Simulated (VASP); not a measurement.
Input:

```xyz
2
Lattice="0.0000 2.2405 2.2405 2.2405 0.0000 2.2405 2.2405 2.2405 0.0000" Properties=species:S:1:pos:R:3 pbc="T T T"
Nb     0.0000     0.0000     0.0000
C      2.2405     2.2405     2.2405
```

The numbers are results of r2SCAN meta-GGA, VASP's PBE PAW potentials (set 64) (plane waves; VASP), not measurements. Run with 520 eV cut-off, 16×16×16 Γ-centred mesh, tetrahedra with Blöchl corrections, potentials Nb_sv C.

### Question
The job: NbC (rock salt), 2 atoms, r2SCAN, static run, 520 eV, 16×16×16 Γ-centred mesh. Roughly how much core time does it take on a busy server core?

### Answer
About 80 core-seconds (one run on a shared machine, a rough figure). It had 145 irreducible k-points, 12 bands, up to 620 plane waves and 22 electronic steps.

The compound is NbC in the rock salt structure. It was relaxed first.
